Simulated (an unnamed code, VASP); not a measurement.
## PtS2 in two plane-wave programs

One calculation is typed for both programs; each brings its own data sets. How far apart do they land? The cell is taken from a series of runs on this material, whose earlier steps may have relaxed, scaled, displaced or heated it; both programs get it as it stands.

Calculated with the unnamed code; plane waves, with VASP 6.6.1 beside it; PBE.

### Step 1. Set-up

The cell holds 3 atoms: 1 Pt and 2 S. Cell: a = 3.450 Å, b = 3.477 Å, c = 30.000 Å, α = 90.0°, β = 90.0°, γ = 119.8°. Vacuum lies along c.

Coordinates:

```cif
data_structure
_symmetry_space_group_name_H-M 'P 1'
_symmetry_Int_Tables_number 1
_cell_length_a 3.4504
_cell_length_b 3.4766
_cell_length_c 30.0000
_cell_angle_alpha 90.000
_cell_angle_beta 90.000
_cell_angle_gamma 119.751
_cell_volume 312.43
loop_
_atom_site_label
_atom_site_type_symbol
_atom_site_fract_x
_atom_site_fract_y
_atom_site_fract_z
_atom_site_occupancy
Pt1 Pt 0.34232 0.68465 0.33333 1
S2 S 0.66217 0.32434 0.37999 1
S3 S 0.66217 0.32434 0.28668 1
```

### Step 2. VASP: zone-centre phonons, PBE, pair 1

Second derivatives magnify differences that forces hide, and they need a tight electronic threshold.

Lines of VASP's logs that name or quote its potential files are left out.

File INCAR:

```
SYSTEM = PtS2
PREC = Accurate
ENCUT = 500
EDIFF = 1E-08
NELM = 120
ISMEAR = 1
SIGMA = 0.2
LREAL = .FALSE.
ALGO = Normal
GGA = PE
NBANDS = 17
LASPH = .TRUE.
LORBIT = 11
LWAVE = .FALSE.
LCHARG = .FALSE.
ISIF = 2
IBRION = 8
GGA_COMPAT = .FALSE.
NELMDL = -8
KPAR = 2
```

File POSCAR:

```
PtS2
1.0
    3.4503864822      0.0000000000      0.0000000000
   -1.7251932411      3.0183054005      0.0000000000
    0.0000000000      0.0000000000     30.0000000000
Pt S
1 2
Direct
    0.3423233887      0.6846467774      0.3333333333
    0.6621716390      0.3243432780      0.3799894166
    0.6621716390      0.3243432780      0.2866772500
```

File KPOINTS:

```
Automatic mesh
0
Gamma
15 15 1
0 0 0
```

Potentials, in the order of the species: Pt and S (PBE family, release 64).

Run with:

```bash
$ mpirun -np 2 vasp_std
```

Numbers of over 12 decimals in the logs are rounded to 6 here.

Log:

```text
[banner, memory and clock lines left out]
running    2 mpi-ranks, on    1 nodes
 distrk:  each k-point on    1 cores,    2 groups
 distr:  one band on    1 cores,    1 groups

 POSCAR found type information on POSCAR PtS
 POSCAR found :  2 types and       3 ions
 LDA part: xc-table for (Slater+PW92), standard interpolation
 POSCAR, INCAR and KPOINTS ok, starting setup
 FFT: planning ... GRIDC
 FFT: planning ... GRID_SOFT
 FFT: planning ... GRID
 WAVECAR not read
 entering main loop
       N       E                     dE             d eps       ncg     rms          rms(c)
DAV:   1     0.174609342240E+03    0.17461E+03   -0.68626E+03  2176   0.885E+02
DAV:   2     0.559293381087E+01   -0.16902E+03   -0.16013E+03  3604   0.164E+02
DAV:   3    -0.143106771925E+02   -0.19904E+02   -0.19669E+02  2744   0.708E+01
DAV:   4    -0.147225519442E+02   -0.41187E+00   -0.40740E+00  3028   0.120E+01
DAV:   5    -0.147316162872E+02   -0.90643E-02   -0.90547E-02  3028   0.170E+00
DAV:   6    -0.147319437013E+02   -0.32741E-03   -0.32741E-03  3375   0.309E-01
DAV:   7    -0.147319499404E+02   -0.62391E-05   -0.62392E-05  3085   0.328E-02
DAV:   8    -0.147319502171E+02   -0.27673E-06   -0.27666E-06  3443   0.580E-03    0.181E+01
DAV:   9    -0.140924141834E+02    0.63954E+00   -0.85439E+00  2974   0.235E+01    0.136E+01
DAV:  10    -0.138296956089E+02    0.26272E+00   -0.35895E+00  2694   0.185E+01    0.507E+00
DAV:  11    -0.136653654769E+02    0.16433E+00   -0.47906E-01  2632   0.581E+00    0.685E-01
DAV:  12    -0.136613909060E+02    0.39746E-02   -0.43842E-02  2858   0.154E+00    0.240E-01
DAV:  13    -0.136615703992E+02   -0.17949E-03   -0.22186E-03  2803   0.341E-01    0.167E-01
DAV:  14    -0.136616294001E+02   -0.59001E-04   -0.33307E-04  2691   0.166E-01    0.104E-01
[...]
DAV:  24    -0.136616048419E+02   -0.87043E-07   -0.74858E-09  2472   0.455E-04    0.522E-04
DAV:  25    -0.136616050942E+02   -0.25235E-06   -0.74521E-09  2010   0.327E-04    0.774E-05
DAV:  26    -0.136616051602E+02   -0.65953E-07   -0.92826E-10  2425   0.143E-04    0.169E-04
DAV:  27    -0.136616052245E+02   -0.64324E-07   -0.56551E-10  2248   0.108E-04    0.265E-05
DAV:  28    -0.136616052398E+02   -0.15346E-07   -0.18754E-10  2315   0.635E-05    0.626E-05
DAV:  29    -0.136616052573E+02   -0.17460E-07    0.17969E-10  2353   0.349E-05    0.627E-06
DAV:  30    -0.136616052685E+02   -0.11165E-07    0.17651E-10  2242   0.256E-05    0.133E-05
DAV:  31    -0.136616052738E+02   -0.53376E-08    0.22160E-10  2260   0.139E-05
   1 F= -.13661605E+02 E0= -.13661690E+02  d E =0.254270E-03
 Linear response reoptimize wavefunctions to high precision
DAV:   1    -0.136616052774E+02   -0.35925E-08    0.22228E-10  2267   0.133E-05
DAV:   2    -0.136616052774E+02    0.44565E-10    0.23575E-10  1992   0.208E-06
 Linear response DOF=           6
 Linear response progress:
  Degree of freedom:   1/  6
       N       E                     dE             d eps       ncg     rms          rms(c)
RMM:   1    -0.256129263722E+00   -0.25613E+00   -0.28646E-01  6839   0.330E+00
RMM:   2    -0.250009271100E+00    0.61200E-02   -0.80515E-03  6000   0.522E-01    0.209E-01
RMM:   3    -0.249892051277E+00    0.11722E-03   -0.52574E-04  6008   0.136E-01    0.127E-01
RMM:   4    -0.250511919513E+00   -0.61987E-03   -0.72875E-04  6291   0.148E-01    0.288E-02
RMM:   5    -0.250494624575E+00    0.17295E-04   -0.48421E-05  6303   0.440E-02    0.903E-03
RMM:   6    -0.250500647386E+00   -0.60228E-05   -0.30796E-06  6589   0.109E-02    0.212E-03
RMM:   7    -0.250492406520E+00    0.82409E-05   -0.52447E-07  6755   0.430E-03    0.103E-03
RMM:   8    -0.250482416729E+00    0.99898E-05   -0.14770E-07  6775   0.197E-03    0.626E-04
RMM:   9    -0.250477945459E+00    0.44713E-05   -0.31108E-08  6630   0.993E-04    0.132E-04
RMM:  10    -0.250476518567E+00    0.14269E-05   -0.79203E-09  6898   0.295E-04    0.342E-05
RMM:  11    -0.250476659425E+00   -0.14086E-06   -0.11544E-08  7088   0.138E-04    0.218E-05
RMM:  12    -0.250476877122E+00   -0.21770E-06   -0.40317E-09  6952   0.872E-05    0.502E-06
RMM:  13    -0.250476916476E+00   -0.39354E-07   -0.72886E-09  7293   0.653E-05    0.291E-06
RMM:  14    -0.250476944879E+00   -0.28404E-07   -0.83645E-09  7158   0.640E-05    0.103E-06
RMM:  15    -0.250476953359E+00   -0.84797E-08   -0.11949E-08  7075   0.607E-05    0.873E-07
 first order change of Fermi-energy  -0.54996E-02
 force on displaced ion       1 direction 1 :   0.511  -0.099   0.000
 Linear response progress:
  Degree of freedom:   2/  6
       N       E                     dE             d eps       ncg     rms          rms(c)
RMM:   1    -0.255261252127E+00   -0.25526E+00   -0.28262E-01  3922   0.329E+00
RMM:   2    -0.248287808222E+00    0.69734E-02   -0.84510E-03  3422   0.530E-01    0.229E-01
RMM:   3    -0.248375269986E+00   -0.87462E-04   -0.49856E-04  3402   0.133E-01    0.139E-01
RMM:   4    -0.248892766644E+00   -0.51750E-03   -0.51690E-04  3730   0.132E-01    0.586E-02
RMM:   5    -0.249107933917E+00   -0.21517E-03   -0.11203E-04  3698   0.594E-02    0.176E-02
RMM:   6    -0.249062693033E+00    0.45241E-04   -0.17419E-05  3716   0.243E-02    0.463E-03
RMM:   7    -0.249055284713E+00    0.74083E-05   -0.10969E-06  3860   0.658E-03    0.126E-03
RMM:   8    -0.249046771967E+00    0.85127E-05   -0.23450E-07  3811   0.281E-03    0.576E-04
[...]
RMM:  11    -0.289812052245E+00    0.15786E-07   -0.69738E-08  3873   0.486E-04    0.136E-04
RMM:  12    -0.289811876494E+00    0.17575E-06   -0.17365E-07  3984   0.512E-04    0.847E-05
RMM:  13    -0.289811888230E+00   -0.11736E-07    0.11536E-07  4014   0.229E-04    0.358E-05
RMM:  14    -0.289811874097E+00    0.14132E-07    0.18862E-07  4100   0.216E-04    0.176E-05
RMM:  15    -0.289811827142E+00    0.46955E-07    0.89720E-08  4082   0.134E-04    0.102E-05
RMM:  16    -0.289811807900E+00    0.19243E-07    0.18449E-07  4155   0.109E-04    0.676E-06
RMM:  17    -0.289811818175E+00   -0.10275E-07    0.40803E-08  4228   0.115E-04    0.322E-06
RMM:  18    -0.289811816579E+00    0.15960E-08    0.14819E-07  4188   0.754E-05    0.269E-06
RMM:  19    -0.289811818904E+00   -0.23246E-08   -0.21398E-08  4013   0.761E-05    0.112E-06
 first order change of Fermi-energy  -0.48196E-04
 force on displaced ion       1 direction 3 :   0.000  -0.004  -1.930
 Linear response progress:
  Degree of freedom:   4/  6
       N       E                     dE             d eps       ncg     rms          rms(c)
RMM:   1    -0.973238009936E-01   -0.97324E-01    0.45062E-03  9318   0.201E+00
RMM:   2    -0.956744887686E-01    0.16493E-02   -0.26269E-03  6286   0.315E-01    0.118E-01
RMM:   3    -0.957468585723E-01   -0.72370E-04   -0.11059E-04  6225   0.668E-02    0.647E-02
RMM:   4    -0.959319783672E-01   -0.18512E-03   -0.31147E-05  6649   0.346E-02    0.121E-02
RMM:   5    -0.959545692070E-01   -0.22591E-04   -0.13893E-06  6887   0.836E-03    0.392E-03
RMM:   6    -0.959447945671E-01    0.97746E-05   -0.39302E-07  6917   0.303E-03    0.146E-03
RMM:   7    -0.959453657936E-01   -0.57123E-06   -0.49617E-08  6887   0.116E-03    0.101E-03
RMM:   8    -0.959471474749E-01   -0.17817E-05    0.36324E-08  6858   0.683E-04    0.433E-04
RMM:   9    -0.959477645141E-01   -0.61704E-06   -0.68839E-08  6911   0.386E-04    0.116E-04
RMM:  10    -0.959476608651E-01    0.10365E-06   -0.12809E-08  7080   0.142E-04    0.350E-05
RMM:  11    -0.959475950997E-01    0.65765E-07   -0.22879E-08  7086   0.979E-05    0.747E-06
RMM:  12    -0.959476256521E-01   -0.30552E-07   -0.46093E-08  7385   0.736E-05    0.392E-06
RMM:  13    -0.959476446286E-01   -0.18976E-07   -0.13773E-07  7184   0.705E-05    0.140E-06
RMM:  14    -0.959476430982E-01    0.15304E-08   -0.12331E-07  7157   0.668E-05    0.707E-07
RMM:  15    -0.959476416825E-01    0.14157E-08   -0.13185E-07  6498   0.661E-05    0.313E-07
RMM:  16    -0.959476415953E-01    0.87258E-10   -0.12584E-07  6699   0.661E-05    0.278E-07
RMM:  17    -0.959476428997E-01   -0.13044E-08   -0.13072E-07  6664   0.660E-05    0.172E-07
RMM:  18    -0.959476425834E-01    0.31631E-09   -0.12846E-07  6763   0.660E-05    0.102E-07
RMM:  19    -0.959476424415E-01    0.14186E-09   -0.12973E-07  6668   0.659E-05    0.489E-08
 first order change of Fermi-energy   0.26553E-02
 force on displaced ion       2 direction 1 :  -0.703  -0.027  -0.005
 Linear response progress:
  Degree of freedom:   5/  6
       N       E                     dE             d eps       ncg     rms          rms(c)
RMM:   1    -0.975378725978E-01   -0.97538E-01    0.11815E-02  5263   0.202E+00
RMM:   2    -0.958706278016E-01    0.16672E-02   -0.27370E-03  3587   0.321E-01    0.142E-01
RMM:   3    -0.960020734023E-01   -0.13145E-03   -0.15446E-04  3813   0.781E-02    0.785E-02
RMM:   4    -0.962630685221E-01   -0.26100E-03   -0.20564E-04  3902   0.639E-02    0.650E-02
RMM:   5    -0.962191717400E-01    0.43897E-04   -0.95736E-05  3920   0.420E-02    0.143E-02
RMM:   6    -0.962240528561E-01   -0.48811E-05   -0.11588E-06  3853   0.139E-02    0.619E-03
RMM:   7    -0.962126885546E-01    0.11364E-04   -0.11785E-06  3875   0.603E-03    0.161E-03
RMM:   8    -0.962109386474E-01    0.17499E-05   -0.28548E-07  3949   0.133E-03    0.777E-04
RMM:   9    -0.962140447976E-01   -0.31062E-05   -0.14353E-07  3895   0.764E-04    0.189E-04
RMM:  10    -0.962138786228E-01    0.16617E-06   -0.26444E-08  3978   0.250E-04    0.105E-04
RMM:  11    -0.962136252157E-01    0.25341E-06   -0.11393E-07  3960   0.248E-04    0.513E-05
RMM:  12    -0.962137764522E-01   -0.15124E-06   -0.30472E-07  4115   0.135E-04    0.356E-05
RMM:  13    -0.962138077906E-01   -0.31338E-07    0.79777E-08  4055   0.233E-04    0.204E-05
RMM:  14    -0.962137980931E-01    0.96975E-08    0.39923E-08  4251   0.118E-04    0.106E-05
 first order change of Fermi-energy   0.21653E+00
 force on displaced ion       2 direction 2 :   0.000  -2.206  -0.760
 Linear response progress:
  Degree of freedom:   6/  6
       N       E                     dE             d eps       ncg     rms          rms(c)
RMM:   1    -0.145688796736E+00   -0.14569E+00    0.27701E-03  4977   0.197E+00
RMM:   2    -0.143891073379E+00    0.17977E-02   -0.25495E-03  3612   0.323E-01    0.313E-01
RMM:   3    -0.144048339958E+00   -0.15727E-03   -0.11996E-03  3894   0.153E-01    0.210E-01
RMM:   4    -0.143912610026E+00    0.13573E-03   -0.16667E-03  4004   0.164E-01    0.175E-01
RMM:   5    -0.143388466165E+00    0.52414E-03   -0.24065E-04  3891   0.718E-02    0.138E-02
RMM:   6    -0.143402150706E+00   -0.13685E-04   -0.10586E-05  3908   0.163E-02    0.663E-03
RMM:   7    -0.143401992891E+00    0.15781E-06   -0.19076E-06  3829   0.577E-03    0.351E-03
RMM:   8    -0.143400847140E+00    0.11458E-05   -0.55874E-07  3826   0.337E-03    0.116E-03
RMM:   9    -0.143398602404E+00    0.22447E-05    0.43564E-08  3905   0.109E-03    0.451E-04
RMM:  10    -0.143398061423E+00    0.54098E-06    0.72582E-08  3950   0.590E-04    0.175E-04
RMM:  11    -0.143398215434E+00   -0.15401E-06   -0.76698E-08  3919   0.371E-04    0.721E-05
RMM:  12    -0.143398214196E+00    0.12384E-08   -0.15997E-07  3994   0.294E-04    0.554E-05
RMM:  13    -0.143398198902E+00    0.15294E-07   -0.33088E-07  4091   0.247E-04    0.248E-05
RMM:  14    -0.143398331903E+00   -0.13300E-06   -0.29890E-07  4085   0.140E-04    0.134E-05
RMM:  15    -0.143398382083E+00   -0.50180E-07    0.39840E-08  4104   0.115E-04    0.813E-06
RMM:  16    -0.143398417548E+00   -0.35465E-07   -0.61001E-08  4186   0.104E-04    0.426E-06
RMM:  17    -0.143398451584E+00   -0.34037E-07   -0.10869E-08  4175   0.971E-05    0.254E-06
RMM:  18    -0.143398479894E+00   -0.28310E-07    0.48875E-08  4230   0.910E-05    0.177E-06
RMM:  19    -0.143398482199E+00   -0.23051E-08    0.56305E-08  4110   0.768E-05    0.105E-06
 first order change of Fermi-energy  -0.88040E+00
 force on displaced ion       2 direction 3 :   0.000  -0.764  -6.078
 Linear response finished
```

From OUTCAR (step 2):

```text
ion  position               nearest neighbor table
   1  0.342  0.685  0.333-   2 2.38   3 2.38   2 2.47   3 2.47   2 2.47   3 2.47
   2  0.662  0.324  0.380-   1 2.38   1 2.47   1 2.47
   3  0.662  0.324  0.287-   1 2.38   1 2.47   1 2.47

  LATTYP: Found a base centered orthorhombic cell.
 ALAT       =     3.4503864822
 B/A-ratio  =     1.7495462703
 C/A-ratio  =     8.6946781628

 Subroutine GETGRP returns: Found  4 space group operations
 (whereof  2 operations were pure point group operations)

The static configuration has the point symmetry C_1h.
 The point group associated with its full space group is C_2v.

 Found     64 irreducible k-points:

   k-points           NKPTS =     64   k-points in BZ     NKDIM =     64   number of bands    NBANDS=     17

   dimension x,y,z NGX =    28 NGY =   28 NGZ =  224
   dimension x,y,z NGXF=    56 NGYF=   56 NGZF=  448

   ENCUT  =  500.0 eV  36.75 Ry    6.06 a.u.   6.29  6.34 54.70*2*pi/ulx,y,z

   NELECT =      22.0000    total number of electrons

 k-points in reciprocal lattice and weights: Automatic mesh
   0.00000000  0.00000000  0.00000000       0.004
   0.06666667  0.00000000  0.00000000       0.018
   0.13333333 -0.00000000  0.00000000       0.018
   0.20000000 -0.00000000  0.00000000       0.018
   0.26666667 -0.00000000  0.00000000       0.018
   0.33333333 -0.00000000  0.00000000       0.018
   0.40000000  0.00000000  0.00000000       0.018
   0.46666667 -0.00000000  0.00000000       0.018
   0.00000000  0.06666667  0.00000000       0.009
[...]
0.00000000  0.46666667  0.00000000       0.009
   0.06666667  0.46666667  0.00000000       0.009

 average (electrostatic) potential at core
       1 -77.8753       2 -95.6387       3 -95.6387

  Total       -0.0751620      0.4565386     -0.1460450      0.0000000      0.0000000      0.0000000
  in kB       -0.3854400      2.3411858     -0.7489367      0.0000000      0.0000000      0.0000000
  external PRESSURE =       0.4022697 kB  Pullay stress =       0.0000000 kB

  energy-cutoff  :      500.00
  volume of cell :      312.43
      direct lattice vectors                 reciprocal lattice vectors
     3.450386482  0.000000000  0.000000000     0.289822605  0.165655868  0.000000000
    -1.725193241  3.018305401  0.000000000     0.000000000  0.331311735  0.000000000
     0.000000000  0.000000000 30.000000000     0.000000000  0.000000000  0.033333333

 POSITION                                       TOTAL-FORCE (eV/Angst)
 -----------------------------------------------------------------------------------
      0.00000      2.06647     10.00000         0.000000      0.007522      0.000000
      1.72519      0.97897     11.39968         0.000000     -0.003761     -0.042351
      1.72519      0.97897      8.60032         0.000000     -0.003761      0.042351
 -----------------------------------------------------------------------------------
    total drift:                                0.000000     -0.000067      0.000034

 Eigenvectors and eigenvalues of the dynamical matrix
 ----------------------------------------------------

   1 f  =    9.236459 THz    58.034381 2PiTHz  308.095096 cm-1    38.198906 meV
             X         Y         Z           dx          dy          dz
      0.000000  2.066473 10.000000     0.000000    0.010809   -0.000000
      1.725193  0.978967 11.399682    -0.000000   -0.013273   -0.706941
      1.725193  0.978967  8.600317     0.000000   -0.013273    0.706941

   2 f  =    5.352865 THz    33.633044 2PiTHz  178.552362 cm-1    22.137662 meV
             X         Y         Z           dx          dy          dz
      0.000000  2.066473 10.000000     0.000000    0.000000    0.265043
      1.725193  0.978967 11.399682    -0.000000   -0.598146   -0.327258
      1.725193  0.978967  8.600317     0.000000    0.598146   -0.327258

   3 f  =    4.067541 THz    25.557116 2PiTHz  135.678576 cm-1    16.821992 meV
             X         Y         Z           dx          dy          dz
      0.000000  2.066473 10.000000     0.000000   -0.497248   -0.000000
      1.725193  0.978967 11.399682    -0.000000    0.613300   -0.015317
      1.725193  0.978967  8.600317     0.000000    0.613300    0.015317

   4 f  =    3.564327 THz    22.395325 2PiTHz  118.893139 cm-1    14.740864 meV
             X         Y         Z           dx          dy          dz
      0.000000  2.066473 10.000000    -0.000000    0.000000    0.000000
      1.725193  0.978967 11.399682     0.707107    0.000000   -0.000000
      1.725193  0.978967  8.600317    -0.707107    0.000000   -0.000000

   5 f  =    1.510831 THz     9.492828 2PiTHz   50.395881 cm-1     6.248290 meV
             X         Y         Z           dx          dy          dz
      0.000000  2.066473 10.000000    -0.000000   -0.000000   -0.420993
      1.725193  0.978967 11.399682    -0.000000   -0.377123    0.518807
      1.725193  0.978967  8.600317    -0.000000    0.377123    0.518807

   6 f  =    0.006276 THz     0.039436 2PiTHz    0.209359 cm-1     0.025957 meV
             X         Y         Z           dx          dy          dz
      0.000000  2.066473 10.000000     0.869440    0.000000    0.000000
      1.725193  0.978967 11.399682     0.349338    0.000000    0.000000
      1.725193  0.978967  8.600317     0.349338    0.000000    0.000000

   7 f/i=    0.000417 THz     0.002618 2PiTHz    0.013900 cm-1     0.001723 meV
             X         Y         Z           dx          dy          dz
      0.000000  2.066473 10.000000     0.000000   -0.867541   -0.000000
      1.725193  0.978967 11.399682     0.000000   -0.351691   -0.000029
      1.725193  0.978967  8.600317     0.000000   -0.351691    0.000029

   8 f/i=    0.001531 THz     0.009621 2PiTHz    0.051077 cm-1     0.006333 meV
             X         Y         Z           dx          dy          dz
      0.000000  2.066473 10.000000     0.000000    0.000000   -0.867478
      1.725193  0.978967 11.399682     0.000000    0.000267   -0.351769
      1.725193  0.978967  8.600317     0.000000   -0.000267   -0.351769

   9 f/i=    1.619284 THz    10.174261 2PiTHz   54.013496 cm-1     6.696817 meV
             X         Y         Z           dx          dy          dz
      0.000000  2.066473 10.000000    -0.494038    0.000000   -0.000000
      1.725193  0.978967 11.399682     0.614787    0.000000   -0.000000
      1.725193  0.978967  8.600317     0.614787    0.000000   -0.000000

 ELASTIC MODULI CONTR FROM IONIC RELAXATION (kBar)
 Direction    XX          YY          ZZ          XY          YZ          ZX
 --------------------------------------------------------------------------------
 XX        -124.8080    -89.0020   -156.3439      0.0000      0.0000      0.0000
 YY         -89.0020   -266.0642   -188.6059     -0.0000     -0.0000     -0.0000
 ZZ        -156.3439   -188.6059   -225.2009      0.0000     -0.0000     -0.0000
 XY           0.0000     -0.0000      0.0000     -0.0000      0.0000      0.0000
 YZ          -0.0000     -0.0000     -0.0000      0.0000    -54.5945     -0.0000
 ZX           0.0000     -0.0000     -0.0000      0.0000     -0.0000    -30.3418
 --------------------------------------------------------------------------------
```

[end of part 1 of 2]

[Lines on the potential files, build, host, timing and source positions are cut from VASP's logs without a mark.]

[Logs are printed without paths, hosts, clocks, repeated set-up lines and the standing remarks that a program may print on its own settings, such as how far it seeks lower states.]

[Hosts, paths, dates, database ids (printed as entryN), source tags and the programs' standing remarks are cut or masked in the printed files.]

[VASP runs that did not converge can be left out without a line of their own.]
